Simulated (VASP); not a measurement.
Runs of VASP 6.6.1 on FrBr. The structure is cubic, space group Pm-3m (No. 221). Conventional cell: a = 4.408 Å, b = 4.408 Å, c = 4.408 Å, α = 90.00°, β = 90.00°, γ = 90.00°. Fr (site symmetry m-3m) has 8 Br at 3.82 Å as nearest neighbours. Around Br (site symmetry m-3m) lie 8 Fr at 3.82 Å. The cell comes from a database or a generator and needn't be the stable form of this composition.

```csv
level,cell,k mesh,gap on the mesh (eV),pressure (GPa)
r2SCAN,"all atoms moved at random (sigma 0.03 Å), cell strained at random (1 %)",6 × 6 × 6,4.53,-0.1
r2SCAN,"Pm-3m, 42.83 Å³/atom",6 × 6 × 6,(b),0.0
PBE,"Pm-3m, 46.18 Å³/atom",4 × 4 × 4,3.64,(c)
PBE,"Pm-3m, 51.57 Å³/atom",4 × 4 × 4,(a),-1.2
```

Alike in all rows: task single point; potentials or basis VASP PAW PBE potentials, release 64 (Fr_sv, Br); no spin polarisation; cutoff (eV) 520; smearing gaussian 0.05 eV.

Problem. Fill in the values left out.

Solution. (a) 3.37; (b) 4.58; (c) -0.4.

Caveats: spin-orbit coupling is left out, which moves the levels of the heavy elements; the PAW data sets were made with another functional, which shifts forces and pressure a little (some runs).

A k mesh can miss the band edges, and the runs leave out spin-orbit coupling on Br, Fr.

Wall time of the runs with 2 atoms in the input: PBE single point (2 runs), 12 to 13 s each; r2SCAN single point (2 runs), 61 s to 3.9 min each. They ran on one MPI rank of Intel Xeon Platinum 8488C (Sapphire Rapids). Launch command: `mpirun -np 1 vasp_std > vasp.out`. Each time covers all that its run computed. The hosts were shared, so the times are rough.
